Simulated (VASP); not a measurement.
# InGaAs: lattice and gap along the alloy line

Does InGaAs follow Vegard's rule, and how far does its gap bow? Each composition is one ordered cell with 8 mixed sites.

Method: LDA; plane waves and PAW (In_d, Ga_d, As); cell typed or built by script, in the first sound run; inputs show where later runs differ, in VASP 6.6.1.

This is a report of a sequence of runs, with most program output left out.

## 1. Set-up

Symmetry: Amm2, No. 38, orthorhombic system. Conventional cell: a = 4.212 Å, b = 8.424 Å, c = 11.914 Å, α = 90.00°, β = 90.00°, γ = 90.00°. Nearest to In lie 4 As at 2.58 Å. In has 4 As at 2.58 Å nearest. Ga has 4 As at 2.58 Å nearest. Nearest to As lie 4 In at 2.58 Å. As has 3 In at 2.58 Å and 1 Ga at 2.58 Å nearest. Nearest to As lie 2 Ga at 2.58 Å and 2 In at 2.58 Å. 6 of 8 Ga sites hold In, ordered to mimic a random alloy; start cell by Vegard's rule. Farther neighbours are not listed.

## 2. Relax the crystal, LDA

One member in full, x = 0.75: cell and atoms relax from a start by Vegard's rule.

This step took 2 runs in a row; the last is shown.

Level: LDA; plane waves and PAW (In_d, Ga_d, As); cell typed or built by script.

INCAR reads:

```
SYSTEM = In3GaAs4
PREC = Accurate
ENCUT = 400
EDIFF = 1E-06
NELM = 120
ISMEAR = 0
SIGMA = 0.02
LREAL = .FALSE.
ALGO = Normal
GGA = CA
NBANDS = 89
LORBIT = 11
LWAVE = .FALSE.
LCHARG = .FALSE.
KPAR = 8
IBRION = 2
NSW = 60
ISIF = 3
EDIFFG = -0.015
POTIM = 0.4
```

POSCAR reads:

```
In3GaAs4
1.0
   -0.0038567387      5.9248815852      5.9354941391
    5.9248815852     -0.0038567387      5.9354941391
    5.9210248465      5.9210248465      0.0000000000
In Ga As
6 2 8
Direct
    0.9991529683      0.9991529683      0.0008470317
    0.9991529683      0.9991529683      0.5008470317
    0.9988861844      0.5012497848      0.9999320154
    0.9988861844      0.5012497848      0.4999320154
    0.5012497848      0.9988861844      0.9999320154
    0.5012497848      0.9988861844      0.4999320154
    0.4999180026      0.4999180026      0.0000819974
    0.4999180026      0.4999180026      0.5000819974
    0.1250673038      0.1250673038      0.1249326962
    0.1250673038      0.1250673038      0.6249326962
    0.1403984194      0.6199343230      0.1198336288
    0.1403984194      0.6199343230      0.6198336288
    0.6199343230      0.1403984194      0.1198336288
    0.6199343230      0.1403984194      0.6198336288
    0.6153930137      0.6153930137      0.1346069863
    0.6153930137      0.6153930137      0.6346069863
```

KPOINTS reads:

```
Automatic mesh
0
Gamma
4 4 4
0 0 0
```

Potentials, in the order of the species: In_d, Ga_d and As (LDA family, release 64).

Command:

```
> mpirun -np 8 vasp_std
```

The job ended after 2.7 min (8 MPI ranks of AMD EPYC 7R43, shared host; peak memory 4.2 GiB).

Read from the output:

- energy(sigma→0) of the program: -73.1263 eV
- stress, compression positive: xx, yy, zz -0.02, -0.02, 0.00 GPa
- volume: 416.722 Å³
- ionic steps: 1

## 3. Gap at another level, TB-mBJ with spin-orbit coupling

The relaxed cell is solved again at a level better suited to gaps.

Level: TB-mBJ, spin-orbit coupling; plane waves and PAW (In_d, Ga_d, As); cell typed or built by script.

INCAR reads:

```
SYSTEM = In3GaAs4
PREC = Accurate
ENCUT = 400
EDIFF = 1E-06
NELM = 150
ISMEAR = 0
SIGMA = 0.02
LREAL = .FALSE.
ALGO = Normal
METAGGA = MBJ
LASPH = .TRUE.
LNONCOLLINEAR = .TRUE.
MAGMOM = 0 0 0 0 0 0 0 0 0 0 0 0 0 0 0 0 0 0 0 0 0 0 0 0 0 0 0 0 0 0 0 0 0 0 0 0 0 0 0 0 0 0 0 0 0 0 0 0
NBANDS = 154
GGA_COMPAT = .FALSE.
LSORBIT = .TRUE.
LWAVE = .FALSE.
LCHARG = .FALSE.
KPAR = 8
```

POSCAR is that of step 2.

KPOINTS is that of step 2.

Command:

```
> mpirun -np 8 vasp_ncl
```

The job ended after 89 min (8 MPI ranks; peak memory 19 GiB).

## 4. Gap at another level, HSE06

Level: HSE06; plane waves and PAW (In_d, Ga_d, As); cell typed or built by script.

INCAR reads:

```
SYSTEM = In3GaAs4
PREC = Accurate
ENCUT = 400
EDIFF = 1E-05
NELM = 100
ISMEAR = 0
SIGMA = 0.02
LREAL = .FALSE.
ALGO = Normal
LHFCALC = .TRUE.
AEXX = 0.25
GGA = PE
HFSCREEN = 0.2
LASPH = .TRUE.
NBANDS = 77
PRECFOCK = Fast
LWAVE = .FALSE.
LCHARG = .FALSE.
NCORE = 8
```

POSCAR is that of step 3.

KPOINTS reads:

```
Automatic mesh
0
Gamma
2 2 2
0 0 0
```

Command:

```
> mpirun -np 8 vasp_std
```

Run time: 12 min. Hardware: 8 MPI ranks; peak memory 2 GiB.

This run gave:

| Quantity | Value |
| --- | --- |
| energy(sigma→0) of the program | -74.0530 eV |

## 5. All members

LASPH is off in runs at LDA and on in runs at HSE06 and TB-mBJ.

Hybrid runs start from orbitals of a short LDA run, not shown.

Runs beyond LDA use the data sets made with LDA; this shifts their levels slightly, and their total energies have another zero (at TB-mBJ, which has no energy functional, they mean nothing).

The other members went through these steps as far as the tables show, with one cutoff; 42 runs are not shown, of which 1 ended short or failed. The session took 103 core hours (wall time by ranks) on a shared machine.

The meshes were set by a spacing and differ between members (3×3×3, 4×4×4 in the relaxations), so energies across the line are not comparable and the mixing energy is left out.

| x | volume (Å³/atom) | cubic lattice constant from the volume (Å) | gap, LDA (eV) | gap, TB-mBJ with spin-orbit coupling (eV) | gap, HSE06 (eV) |
| --- | --- | --- | --- | --- | --- |
| 0.000 | 22.022 | 5.606 | 0.523 | 1.690 | 1.692 |
| 0.125 | 22.675 | 5.661 | ? | ? |  |
| 0.250 | 23.356 | 5.717 | 0.000 | 1.060 | 1.042 |
| 0.375 | 24.031 | 5.771 | 0.000 | 0.854 | 0.859 |
| 0.500 | 24.683 | 5.823 | 0.029 | 0.809 | 0.800 |
| 0.625 | 25.371 | 5.877 | 0.000 | 0.648 | 0.642 |
| 0.750 | 26.045 | 5.928 | 0.060 | 0.630 | 0.596 |
| 0.875 | 26.718 | 5.979 | 0.000 | 0.646 | 0.626 |
| 1.000 | 27.452 | 6.033 | 0.000 | 0.650 | 0.628 |

A blank entry does not apply, was not run or did not finish.

## 6. Bowing from the known rows

The column to fit: gap, TB-mBJ with spin-orbit coupling (eV).

A least-squares parabola through the 8 rows shown, with x the share of In: E = 1.683 x² − 2.663 x + 1.663 (eV), r.m.s. residual 0.035 eV.

At x = 0.125 this predicts 1.3562 eV.

## 7. Prediction against calculation

The calculation gives 1.3525 eV, so the prediction is 0.0037 eV too high, within twice the residual of the fit.

## 8. Results

```
bowing parameter from the rows fitted, TB-mBJ with spin-orbit coupling : 1.68 eV
error of the predicted gap                                             : 3.7 meV
slope of cubic lattice constant from the volume (Å) in x               : 0.426
```

What this shows: Written as (1 − x)E₀ + xE₁ − b x(1 − x), the parabola has b = 1.68 eV. The column cubic lattice constant from the volume (Å) departs from the line between the ends by at most 0.005 Å of a span of 0.427 Å. A gap of 0.000 marks bands that touch or have changed order, and small gaps between such rows may be splittings of inverted bands; the order is not read here. Small ordered cells, some of them layered, can bow far more than a random alloy does. HSE06 ran on a coarse mesh that was not tested. One small ordered cell stands for each composition, so disorder is sampled once; gaps are read on the mesh. The cell folds zone-edge valleys onto Γ, so the gap is that of the lowest valley, whichever it is. HSE06 is without spin-orbit coupling, which would raise the valence top. All gaps belong to cells relaxed at LDA. Temperature, zero-point motion and excitons are left out.

[Lines on the potential files, build, host, timing and source positions are cut from VASP's logs without a mark.]

[Logs are printed without paths, hosts, clocks, repeated set-up lines and the standing remarks that a program may print on its own settings, such as how far it seeks lower states.]

[Hosts, paths, dates, database ids (printed as entryN), source tags and the programs' standing remarks are cut or masked in the printed files.]

[In band tables of VASP the shares of atoms and orbitals are scaled to a sum of 1 inside the atoms' spheres.]
